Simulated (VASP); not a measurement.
# MgO (Periclase): excitons from the Bethe-Salpeter equation, part 2 of 4

Aim: the optical spectrum of MgO (Periclase) with the electron-hole interaction. The cell is of the rock-salt type, one of the forms listed for this formula. The start is a cell from a database of measured crystal structures.

VASP 6.6.1, plane waves and PAW; the level of theory is named at each step.

So far. Step 2 (Ground state): The cell has a gap of 4.69 eV on mesh and path. Step 3 (Empty bands): WAVECAR now holds 48 bands for 8 electrons. Its independent-particle dielectric tensor has xx, yy, zz = 3.2, 3.2, 3.2 on this mesh, which isn't tested for convergence in mesh or bands and lacks local fields.

The database entry behind the starting cell differs from later determinations by our own check (about 0.1 % long), so it need not match the best structure at ambient conditions.

## 4. G0W0

This step: G0W0 on PBE; plane waves and PAW (Mg_GW, O_GW) (VASP 6.6.1).

G0W0 keeps orbitals and screening fixed and shifts each of the lowest NBANDSGW levels once. LWAVE keeps the quasiparticle levels in WAVECAR, and the W files hold the screened interaction for the next step.

INCAR reads:

```
SYSTEM = MgO
PREC = Accurate
ENCUT = 440
ISMEAR = 0
SIGMA = 0.01
LREAL = .FALSE.
GGA = PE
NBANDS = 48
ALGO = EVGW0
NELMGW = 1
ENCUTGW = 100
NOMEGA = 48
PRECFOCK = Fast
NBANDSGW = 16
LWAVE = .TRUE.
LCHARG = .FALSE.
```

POSCAR reads:

```
MgO
1.0
    0.0000000000      2.1085000000      2.1085000000
    2.1085000000      0.0000000000      2.1085000000
    2.1085000000      2.1085000000      0.0000000000
Mg O
1 1
Direct
    0.0000000000      0.0000000000      0.0000000000
    0.5000000000      0.5000000000      0.5000000000
```

KPOINTS reads:

```
Automatic mesh
0
Gamma
10 10 10
0 0 0
```

PAW data sets: Mg_GW and O_GW (PBE family, release 64).

The run is started by

```sh
$ mpirun -np 8 vasp_std
```

The program printed:

```text
[banner, memory and clock lines left out]
running    8 mpi-ranks, on    1 nodes
 distrk:  each k-point on    8 cores,    1 groups
 distr:  one band on    1 cores,    8 groups

 POSCAR found type information on POSCAR MgO
 POSCAR found :  2 types and       2 ions
 [... a notice as in an earlier step ...]

|                                                                             |
|           W    W    AA    RRRRR   N    N  II  N    N   GGGG   !!!           |
|           W    W   A  A   R    R  NN   N  II  NN   N  G    G  !!!           |
|           W    W  A    A  R    R  N N  N  II  N N  N  G       !!!           |
|           W WW W  AAAAAA  RRRRR   N  N N  II  N  N N  G  GGG   !            |
|           WW  WW  A    A  R   R   N   NN  II  N   NN  G    G                |
|           W    W  A    A  R    R  N    N  II  N    N   GGGG   !!!           |
|                                                                             |
|     The default for ENCUTGWSOFT is different in this version of VASP.       |
|     please manually set ENCUTGWSOFT =100 in the INCAR file.                 |
|                                                                             |

 LDA part: xc-table for (Slater+PW92), standard interpolation
 found WAVECAR, reading the header
 POSCAR, INCAR and KPOINTS ok, starting setup
 FFT: planning ... GRIDC
 FFT: planning ... GRID_SOFT
 FFT: planning ... GRID
 reading WAVECAR
 the WAVECAR file was read successfully
 initial charge from wavefunction
 available memory per node:     27.84 GB, setting MAXMEM to     28510

 The Fermi energy was updated, please check that it is located mid-gap
 values below the HOMO (VB) or above the LUMO (CB) will cause erroneous energies
 E-fermi :   5.5035

 calculate exact exchange contribution
 the WAVEDER file was read successfully
energies w=
    0.000    0.000    0.788    0.000    1.574    0.000    2.352    0.000
    3.123    0.000    3.882    0.000    4.628    0.000    5.361    0.000
    6.081    0.000    6.787    0.000    7.481    0.000    8.164    0.000
    8.836    0.000    9.501    0.000   10.160    0.000   10.815    0.000
   11.468    0.000   12.124    0.000   12.783    0.000   13.450    0.000
   14.127    0.000   14.819    0.000   15.529    0.000   16.263    0.000
   17.024    0.000   17.819    0.000   18.654    0.000   19.538    0.000
   20.480    0.000   21.491    0.000   22.585    0.000   23.777    0.000
   25.089    0.000   26.546    0.000   28.182    0.000   30.039    0.000
   32.172    0.000   34.659    0.000   37.602    0.000   41.151    0.000
   45.521    0.000   51.040    0.000   58.234    0.000   67.999    0.000
   81.994    0.000  103.673    0.000  141.633    0.000  224.809    0.000
 responsefunction array rank=      56
 LDA part: xc-table for (Slater+PW92), standard interpolation

 min. memory requirement per mpi rank    300.7 MB, per node   2405.6 MB

 allocating   6 responsefunctions rank=    56
 shmem allocating  48 responsefunctions rank=    56
 response function shared by NCSHMEM nodes    1
 Doing            6  frequencies on each core in blocks of           48
NQ=   1    0.0000    0.0000    0.0000,
|.........|.........|.........|.........|.........|.........|.........|.........
 performed        424000 updates of chi_q(r,r)
 total number of BLAS operations          8.83 Gflops
NQ=   2    0.1000    0.0000    0.0000,
|.........|.........|.........|.........|.........|.........|.........|.........
 performed       1316000 updates of chi_q(r,r)
 total number of BLAS operations         28.14 Gflops
NQ=   3    0.2000    0.0000    0.0000,
|.........|.........|.........|.........|.........|.........|.........|.........
 performed       2208000 updates of chi_q(r,r)
 total number of BLAS operations         43.25 Gflops
NQ=   4    0.3000    0.0000    0.0000,
|.........|.........|.........|.........|.........|.........|.........|.........
 performed       3100000 updates of chi_q(r,r)
 total number of BLAS operations         56.45 Gflops
NQ=   5    0.4000    0.0000    0.0000,
|.........|.........|.........|.........|.........|.........|.........|.........
 performed       3992000 updates of chi_q(r,r)
 total number of BLAS operations         69.66 Gflops
NQ=   6    0.5000    0.0000    0.0000,
|.........|.........|.........|.........|.........|.........|.........|.........
 performed       4620000 updates of chi_q(r,r)
 total number of BLAS operations         77.70 Gflops
NQ=   7    0.1000    0.1000    0.0000,
|.........|.........|.........|.........|.........|.........|.........|.........
 performed       5388000 updates of chi_q(r,r)
 total number of BLAS operations         93.69 Gflops
NQ=   8    0.2000    0.1000    0.0000,
|.........|.........|.........|.........|.........|.........|.........|.........
 performed       6907000 updates of chi_q(r,r)
 total number of BLAS operations        120.54 Gflops
NQ=   9    0.3000    0.1000    0.0000,
|.........|.........|.........|.........|.........|.........|.........|.........
 performed       8426000 updates of chi_q(r,r)
 total number of BLAS operations        144.07 Gflops
NQ=  10    0.4000    0.1000    0.0000,
|.........|.........|.........|.........|.........|.........|.........|.........
 performed       9945000 updates of chi_q(r,r)
 total number of BLAS operations        167.60 Gflops
NQ=  11    0.5000    0.1000    0.0000,
|.........|.........|.........|.........|.........|.........|.........|.........
 performed      11464000 updates of chi_q(r,r)
 total number of BLAS operations        186.09 Gflops
NQ=  12   -0.4000    0.1000    0.0000,
|.........|.........|.........|.........|.........|.........|.........|.........
 performed      12983000 updates of chi_q(r,r)
 total number of BLAS operations        208.56 Gflops
NQ=  13   -0.3000    0.1000    0.0000,
|.........|.........|.........|.........|.........|.........|.........|.........
 performed      14502000 updates of chi_q(r,r)
 total number of BLAS operations        232.09 Gflops
NQ=  14   -0.2000    0.1000    0.0000,
|.........|.........|.........|.........|.........|.........|.........|.........
 performed      16021000 updates of chi_q(r,r)
 total number of BLAS operations        257.81 Gflops
NQ=  15   -0.1000    0.1000    0.0000,
|.........|.........|.........|.........|.........|.........|.........|.........
 performed      17122000 updates of chi_q(r,r)
 total number of BLAS operations        274.11 Gflops
NQ=  16    0.2000    0.2000    0.0000,
|.........|.........|.........|.........|.........|.........|.........|.........
 performed      17890000 updates of chi_q(r,r)
 total number of BLAS operations        285.47 Gflops
NQ=  17    0.3000    0.2000    0.0000,
|.........|.........|.........|.........|.........|.........|.........|.........
 performed      19409000 updates of chi_q(r,r)
 total number of BLAS operations        310.09 Gflops
NQ=  18    0.4000    0.2000    0.0000,
|.........|.........|.........|.........|.........|.........|.........|.........
 performed      20928000 updates of chi_q(r,r)
 total number of BLAS operations        333.62 Gflops
NQ=  19    0.5000    0.2000    0.0000,
|.........|.........|.........|.........|.........|.........|.........|.........
 performed      22447000 updates of chi_q(r,r)
 total number of BLAS operations        354.05 Gflops
NQ=  20   -0.4000    0.2000    0.0000,
|.........|.........|.........|.........|.........|.........|.........|.........
 performed      23966000 updates of chi_q(r,r)
 total number of BLAS operations        371.60 Gflops
NQ=  21   -0.3000    0.2000    0.0000,
|.........|.........|.........|.........|.........|.........|.........|.........
 performed      25485000 updates of chi_q(r,r)
 total number of BLAS operations        391.05 Gflops
NQ=  22   -0.2000    0.2000    0.0000,
|.........|.........|.........|.........|.........|.........|.........|.........
 performed      26586000 updates of chi_q(r,r)
 total number of BLAS operations        407.34 Gflops
NQ=  23    0.3000    0.3000    0.0000,
|.........|.........|.........|.........|.........|.........|.........|.........
 performed      27354000 updates of chi_q(r,r)
 total number of BLAS operations        419.24 Gflops
NQ=  24    0.4000    0.3000    0.0000,
|.........|.........|.........|.........|.........|.........|.........|.........
 performed      28873000 updates of chi_q(r,r)
 total number of BLAS operations        442.78 Gflops
NQ=  25    0.5000    0.3000    0.0000,
|.........|.........|.........|.........|.........|.........|.........|.........
 performed      30392000 updates of chi_q(r,r)
 total number of BLAS operations        466.31 Gflops
NQ=  26   -0.4000    0.3000    0.0000,
|.........|.........|.........|.........|.........|.........|.........|.........
 performed      31911000 updates of chi_q(r,r)
 total number of BLAS operations        487.75 Gflops
NQ=  27   -0.3000    0.3000    0.0000,
|.........|.........|.........|.........|.........|.........|.........|.........
 performed      33012000 updates of chi_q(r,r)
 total number of BLAS operations        503.29 Gflops
NQ=  28    0.4000    0.4000    0.0000,
|.........|.........|.........|.........|.........|.........|.........|.........
 performed      33780000 updates of chi_q(r,r)
 total number of BLAS operations        513.13 Gflops
NQ=  29    0.5000    0.4000    0.0000,
|.........|.........|.........|.........|.........|.........|.........|.........
 performed      35299000 updates of chi_q(r,r)
 total number of BLAS operations        532.58 Gflops
NQ=  30   -0.4000    0.4000    0.0000,
|.........|.........|.........|.........|.........|.........|.........|.........
 performed      36400000 updates of chi_q(r,r)
 total number of BLAS operations        546.68 Gflops
NQ=  31    0.5000    0.5000    0.0000,
|.........|.........|.........|.........|.........|.........|.........|.........
 performed      36965000 updates of chi_q(r,r)
 total number of BLAS operations        553.91 Gflops
NQ=  32    0.3000    0.2000    0.1000,
|.........|.........|.........|.........|.........|.........|.........|.........
 performed      38502000 updates of chi_q(r,r)
 total number of BLAS operations        581.09 Gflops
NQ=  33    0.4000    0.2000    0.1000,
|.........|.........|.........|.........|.........|.........|.........|.........
 performed      40390000 updates of chi_q(r,r)
 total number of BLAS operations        609.02 Gflops
NQ=  34    0.5000    0.2000    0.1000,
|.........|.........|.........|.........|.........|.........|.........|.........
 performed      42278000 updates of chi_q(r,r)
 total number of BLAS operations        635.66 Gflops
NQ=  35   -0.4000    0.2000    0.1000,
|.........|.........|.........|.........|.........|.........|.........|.........
 performed      43649000 updates of chi_q(r,r)
 total number of BLAS operations        653.22 Gflops
NQ=  36    0.4000    0.3000    0.1000,
|.........|.........|.........|.........|.........|.........|.........|.........
 performed      45186000 updates of chi_q(r,r)
 total number of BLAS operations        679.25 Gflops
NQ=  37    0.5000    0.3000    0.1000,
|.........|.........|.........|.........|.........|.........|.........|.........
 performed      47074000 updates of chi_q(r,r)
 total number of BLAS operations        709.84 Gflops
NQ=  38   -0.4000    0.3000    0.1000,
|.........|.........|.........|.........|.........|.........|.........|.........
 performed      48962000 updates of chi_q(r,r)
 total number of BLAS operations        735.23 Gflops
NQ=  39   -0.3000    0.3000    0.1000,
|.........|.........|.........|.........|.........|.........|.........|.........
 performed      50850000 updates of chi_q(r,r)
 total number of BLAS operations        760.62 Gflops
NQ=  40   -0.2000    0.3000    0.1000,
|.........|.........|.........|.........|.........|.........|.........|.........
 performed      52209000 updates of chi_q(r,r)
 total number of BLAS operations        780.73 Gflops
NQ=  41    0.5000    0.4000    0.1000,
|.........|.........|.........|.........|.........|.........|.........|.........
 performed      53746000 updates of chi_q(r,r)
 total number of BLAS operations        801.41 Gflops
NQ=  42   -0.4000    0.4000    0.1000,
|.........|.........|.........|.........|.........|.........|.........|.........
 performed      55634000 updates of chi_q(r,r)
 total number of BLAS operations        826.80 Gflops
NQ=  43   -0.3000    0.4000    0.1000,
|.........|.........|.........|.........|.........|.........|.........|.........
 performed      56993000 updates of chi_q(r,r)
 total number of BLAS operations        845.08 Gflops
NQ=  44   -0.4000    0.5000    0.1000,
|.........|.........|.........|.........|.........|.........|.........|.........
 performed      58094000 updates of chi_q(r,r)
 total number of BLAS operations        859.18 Gflops
NQ=  45   -0.4000    0.4000    0.2000,
|.........|.........|.........|.........|.........|.........|.........|.........
 performed      59631000 updates of chi_q(r,r)
 total number of BLAS operations        879.86 Gflops
NQ=  46   -0.3000    0.4000    0.2000,
|.........|.........|.........|.........|.........|.........|.........|.........
 performed      61002000 updates of chi_q(r,r)
 total number of BLAS operations        897.42 Gflops
NQ=  47   -0.3000    0.5000    0.2000,
|.........|.........|.........|.........|.........|.........|.........|.........
 performed      62103000 updates of chi_q(r,r)
 total number of BLAS operations        914.49 Gflops
 resolving degeneracies of screened two electron integrals

 calculate QP shifts <psi_nk| G(iteration)W_0 |psi_nk>: iteration 1
 writing wavefunctions
 entering main loop
```

Run time: 2.7 min. Hardware: 8 MPI ranks of Intel Xeon 6975P-C (Granite Rapids), shared host; peak memory 2.6 GiB.

OUTCAR, selected parts (step 4):

```text
The static configuration has the point symmetry O_h .

 Found     47 irreducible k-points:

   k-points           NKPTS =     47   k-points in BZ     NKDIM =   1000   number of bands    NBANDS=     48

   NELECT =       8.0000    total number of electrons

 E-fermi :   5.5035

 QP shifts <psi_nk| G(iteration)W_0 |psi_nk>: iteration 1
 for sc-GW calculations column KS-energies equals QP-energies in previous step
 and V_xc(KS)=  KS-energies - (<T + V_ion + V_H > + <T+V_H+V_ion>^1  + <V_x>^1)
 k-point   1 :       0.0000    0.0000    0.0000
  band No.  KS-energies  QP-energies   sigma(KS)   V_xc(KS)     V^pw_x(r,r')   Z            occupation Imag(sigma)
      1     -14.0913     -16.2287     -21.1444     -18.1270     -29.9070       0.7083       2.0000       1.1621
      2       3.1578       2.0504     -21.1258     -19.7196     -25.1781       0.7875       2.0000       0.0972
      3       3.1578       2.0504     -21.1258     -19.7196     -25.1781       0.7875       2.0000       0.0972
      4       3.1578       2.0504     -21.1258     -19.7196     -25.1781       0.7875       2.0000       0.0972
      5       7.8492       9.0684     -10.7127     -12.1595      -7.4942       0.8427       0.0000      -0.0632
      6      18.9458      20.2546      -7.4512      -9.0288      -3.0785       0.8297       0.0000      -0.1212
      7      18.9458      20.2546      -7.4512      -9.0288      -3.0785       0.8297       0.0000      -0.1212
      8      18.9458      20.2546      -7.4512      -9.0288      -3.0785       0.8297       0.0000      -0.1212
    ...

 k-point   2 :       0.1000    0.0000    0.0000
  band No.  KS-energies  QP-energies   sigma(KS)   V_xc(KS)     V^pw_x(r,r')   Z            occupation Imag(sigma)
      1     -13.9844     -16.1203     -21.2341     -18.2183     -29.9808       0.7082       2.0000       1.1495
      2       2.5109       1.3016     -20.1654     -18.6282     -24.0838       0.7867       2.0000       0.0988
      3       3.0942       1.9714     -21.0681     -19.6412     -25.1303       0.7869       2.0000       0.0978
      4       3.0942       1.9714     -21.0681     -19.6412     -25.1303       0.7869       2.0000       0.0978
      5       8.4800       9.7781     -11.3923     -12.9422      -8.2673       0.8376       0.0000      -0.0626
      6      17.6947      18.9306      -7.6395      -9.1373      -3.2432       0.8251       0.0000      -0.1226
      7      19.1831      20.5063      -7.5287      -9.1282      -3.1176       0.8272       0.0000      -0.1267
      8      19.1831      20.5063      -7.5287      -9.1282      -3.1176       0.8272       0.0000      -0.1267
    ...

 k-point   3 :       0.2000    0.0000    0.0000
  band No.  KS-energies  QP-energies   sigma(KS)   V_xc(KS)     V^pw_x(r,r')   Z            occupation Imag(sigma)
      1     -13.6965     -15.8277     -21.4952     -18.4862     -30.2005       0.7083       2.0000       1.1183
      2       1.1917      -0.2272     -18.9532     -17.1362     -22.9152       0.7809       2.0000       0.1120
      3       2.9237       1.7652     -20.9238     -19.4496     -25.0114       0.7859       2.0000       0.0993
      4       2.9237       1.7652     -20.9238     -19.4496     -25.0114       0.7859       2.0000       0.0993
      5       9.6762      11.1081     -11.6098     -13.3295      -8.3424       0.8327       0.0000      -0.0689
      6      16.1788      17.5155      -8.4812     -10.1091      -4.1902       0.8211       0.0000      -0.1132
      7      19.6519      21.0269      -7.6586      -9.3301      -3.1777       0.8226       0.0000      -0.1377
      8      19.6519      21.0269      -7.6586      -9.3301      -3.1777       0.8226       0.0000      -0.1377
    ...

[... 7 parts as in an earlier step ...]

[... 5 further parts left out ...]
```

This step gave:

| Property | Result |
| --- | --- |
| quasiparticle gap on the mesh | 7.018 eV |
| smallest direct quasiparticle gap on the mesh | 7.018 eV |
| gap of the starting orbitals on the mesh | 4.691 eV |

GW takes the gap from 4.691 to 7.018 eV. The value holds for 48 bands, ENCUTGW = 100 eV and this mesh, and isn't shown to be converged in them.

[end of part 2 of 4]

[Lines on the potential files, build, host, timing and source positions are cut from VASP's logs without a mark.]

[Logs are printed without paths, hosts, clocks, repeated set-up lines and the standing remarks that a program may print on its own settings, such as how far it seeks lower states.]

[Hosts, paths, dates, database ids (printed as entryN), source tags and the programs' standing remarks are cut or masked in the printed files.]

[Pressures printed for these runs are not shown converged in the cutoff: they can be off by several GPa and have the wrong sign.]

[In band tables of VASP the shares of atoms and orbitals are scaled to a sum of 1 inside the atoms' spheres.]
